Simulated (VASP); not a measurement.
Level of theory: rev-vdW-DF2, VASP's PBE PAW potentials (set 64) (plane waves; VASP).

VASP ran on this input.

KPOINTS:
```
Automatic mesh
0
Gamma
8 8 8
0 0 0
```

**INCAR**
```
AGGAC=0.0
ALGO=Normal
EDIFF=1E-7
ENCUT=520
GGA=MK
ISIF=2
ISMEAR=-5
LASPH=.TRUE.
LCHARG=.TRUE.
LMAXMIX=4
LORBIT=11
LREAL=.FALSE.
LUSE_VDW=.TRUE.
LWAVE=.FALSE.
NEDOS=601
NELM=100
PARAM1=0.1234568
PARAM2=0.7114
PREC=Accurate
SYSTEM=TlCl
ZAB_VDW=-1.8867
```

**POSCAR**
```
TlCl
1
    3.8176656749    -0.0000000000     0.0000000000
    0.0000000000     3.8176656749     0.0000000000
   -0.0000000000     0.0000000000     3.8176656749
Tl Cl
1 1
Direct
  0.0000000000   0.0000000000   0.0000000000
  0.5000000000   0.5000000000   0.5000000000
```

POTCAR, in this order: Tl_d Cl (PBE.64 set). Program: vasp_std.

Unless said otherwise, spin-orbit coupling is left out, though it shifts the bands of the heavy elements here.

Q: Predict the energy per atom (σ→0), band gap (on the k-mesh).

A: 
The energy per atom (σ→0) is -0.937 eV/atom. The band gap (on the k-mesh) is 2.02 eV.

### OSZICAR
```
...
DAV:   8    -0.187428628614E+01    0.14071E-02   -0.19952E-02  1076   0.112E+00    0.203E-01
DAV:   9    -0.187389060615E+01    0.39568E-03   -0.17582E-03  1186   0.252E-01    0.949E-02
DAV:  10    -0.187403678253E+01   -0.14618E-03   -0.39482E-04  1034   0.125E-01    0.239E-02
DAV:  11    -0.187403562552E+01    0.11570E-05   -0.13031E-05  1166   0.308E-02    0.796E-03
DAV:  12    -0.187403580639E+01   -0.18086E-06   -0.17384E-06  1104   0.106E-02    0.247E-03
DAV:  13    -0.187403594392E+01   -0.13753E-06   -0.49075E-07  1040   0.427E-03    0.122E-03
DAV:  14    -0.187403589474E+01    0.49176E-07   -0.88593E-08   574   0.199E-03
   1 F= -.18740359E+01 E0= -.18740359E+01  d E =0.000000E+00
```

The compound is TlCl in the CsCl type structure. It was relaxed first.
